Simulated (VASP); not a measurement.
Computed with r2SCAN meta-GGA, VASP's PBE PAW potentials (set 64) (plane waves; VASP).

A VASP calculation is set up with these files.

POSCAR:
```
Si(100) slab
3.8465070
  0.9999999309   0.0000000000   0.0000000000
  0.0000000000   0.9999999309   0.0000000000
  0.0000000000   0.0000000000   6.7343745062
Si
8
Cart
  0.2499999827   0.4999999654   2.1339646798
  0.2499999827   0.0000000000   2.4831036995
  0.7499999482   0.0000000000   2.8375421838
  0.7499999482   0.4999999654   3.1893196560
  0.2499999827   0.4999999654   3.5450548501
  0.2499999827   0.0000000000   3.8968323224
  0.7499999482   0.9999999309   4.2512708067
  0.7499999482   0.4999999654   4.6004098264
```

### INCAR
```
! general
SYSTEM =Si(100) slab
PREC   =Normal
ENCUT  =400
LREAL  =F
LASPH  =T

! electronic loop
EDIFF  =1E-6
NELM   =100
NELMIN =4
ALGO   =Normal
LMIXTAU=T

! smearing
ISMEAR =1
SIGMA  =0.1

! functional
METAGGA=R2SCAN

! output
LWAVE  =F
LCHARG =F
LORBIT =11
LVHAR  =T

! other
LDIPOL =T
IDIPOL =3
DIPOL  =0.5 0.5 0.5
```

File KPOINTS:
```
Automatic mesh
0
Gamma
  7 7 1
0 0 0
```

POTCAR, in this order: Si (PBE.64 set). Program: vasp_std. Read from the step before: WAVECAR.

What VASP printed:

File OSZICAR:
```
       N       E                     dE             d eps       ncg     rms          rms(c)
DAV:   1    -0.657274297204E+02   -0.65727E+02   -0.28449E-06   584   0.150E-02    0.723E-04
DAV:   2    -0.657274296803E+02    0.40180E-07   -0.23551E-07   396   0.435E-03    0.463E-04
DAV:   3    -0.657274297692E+02   -0.88899E-07   -0.11785E-07   346   0.281E-03    0.323E-04
DAV:   4    -0.657274297812E+02   -0.12011E-07   -0.15677E-07   361   0.373E-03
   1 F= -.65727430E+02 E0= -.65727367E+02  d E =-.189435E-03
```

OUTCAR:
```
------------------------ aborting loop because EDIFF is reached ----------------------------------------
  FORCE on cell =-STRESS in cart. coord.  units (eV):
  Direction    XX          YY          ZZ          XY          YZ          ZX
  --------------------------------------------------------------------------------------
  Total       -3.9047141     -0.4356578     -0.3205085      0.0000000      0.0000000      0.0000000
  in kB      -16.3231148     -1.8212070     -1.3398413      0.0000000      0.0000000      0.0000000
  external PRESSURE =      -6.4947210 kB  Pullay stress =       0.0000000 kB
  volume of cell :      383.26
      direct lattice vectors                 reciprocal lattice vectors
     3.846506734  0.000000000  0.000000000     0.259976147  0.000000000  0.000000000
     0.000000000  3.846506734  0.000000000     0.000000000  0.259976147  0.000000000
     0.000000000  0.000000000 25.903818679     0.000000000  0.000000000  0.038604347
 POSITION                                       TOTAL-FORCE (eV/Angst)
 -----------------------------------------------------------------------------------
      0.96163      1.92325      8.20831        -0.000000      0.000000      0.003287
      0.96163      0.00000      9.55128        -0.000000     -0.000000      0.020606
      2.88488      0.00000     10.91463         0.000000     -0.000000      0.029665
      2.88488      1.92325     12.26774         0.000000      0.000000      0.005146
      0.96163      1.92325     13.63608         0.000000     -0.000000     -0.005146
      0.96163      0.00000     14.98919        -0.000000     -0.000000     -0.029665
      2.88488      0.00000     16.35254         0.000000     -0.000000     -0.020606
      2.88488      1.92325     17.69551        -0.000000     -0.000000     -0.003287
 -----------------------------------------------------------------------------------
    total drift:                                0.000000     -0.000000      0.000000
  FREE ENERGIE OF THE ION-ELECTRON SYSTEM (eV)
  ---------------------------------------------------
  free  energy   TOTEN  =       -65.7274297812 eV

  energy  without entropy=      -65.7272403462  energy(sigma->0) =      -65.72736664

 total charge

# of ion       s       p       d       tot
------------------------------------------
    1        0.849   0.745   0.000   1.594
    2        0.754   0.951   0.000   1.705
    3        0.755   0.936   0.000   1.690
    4        0.752   0.949   0.000   1.701
    5        0.752   0.949   0.000   1.701
    6        0.755   0.936   0.000   1.690
    7        0.754   0.951   0.000   1.705
    8        0.849   0.745   0.000   1.594
--------------------------------------------------
tot          6.220   7.162   0.000  13.381
```
(Selected blocks of OUTCAR.)

### OUTCAR
```
 val. band max:       -0.9479786176   @ k =   0.1429   0.0000   0.0000

 cond. band min:      -0.9220224691   @ k =   0.2857   0.0000   0.0000


 Fermi energy:        -0.9314750023

 k-point     1 :       0.0000    0.0000    0.0000
  band No.  band energies     occupation
      1     -13.0422      2.00000
      2     -12.2634      2.00000
      3     -11.0754      2.00000
      4      -9.5237      2.00000
      5      -7.6316      2.00000
      6      -5.5387      2.00000
      7      -3.5929      2.00000
      8      -3.5538      2.00000
      9      -3.3661      2.00000
     10      -2.9272      2.00000
     11      -2.8181      2.00000
     12      -2.0110      2.00000
     13      -1.7293      2.00000
     14      -1.2692      2.00002
     15      -1.1578      2.00625
     16      -0.4935     -0.00000
     17       0.3158     -0.00000
     18       0.3467     -0.00000
     19       1.0620     -0.00000
     20       1.1430      0.00000
     21       1.2216      0.00000

 k-point     2 :       0.1429    0.0000    0.0000
  band No.  band energies     occupation
      1     -12.8597      2.00000
      2     -12.0937      2.00000
      3     -10.9373      2.00000
      4      -9.5249      2.00000
      5      -7.5413      2.00000
      6      -5.8002      2.00000
      7      -4.3925      2.00000
      8      -4.1531      2.00000
      9      -3.4513      2.00000
     10      -3.0308      2.00000
     11      -2.8093      2.00000
     12      -2.6819      2.00000
     13      -1.9465      2.00000
     14      -1.1929      2.00137
     15      -0.9480      1.27516
     16      -0.8321     -0.04899
     17       0.5449     -0.00000
     18       0.6993     -0.00000
     19       0.8695     -0.00000
     20       1.3096      0.00000
     21       1.9165      0.00000

 k-point     3 :       0.0000    0.1429    0.0000
  band No.  band energies     occupation
      1     -12.8584      2.00000
      2     -12.0894      2.00000
      3     -10.9205      2.00000
...
```

The cell is a thin slab with vacuum, built from Si (diamond): (100) face, unreconstructed (1×1). The real surface forms dimers, which this cell can't hold. The run is without spin polarization, and its metallic bands belong to this idealized surface, not to bulk or reconstructed silicon.
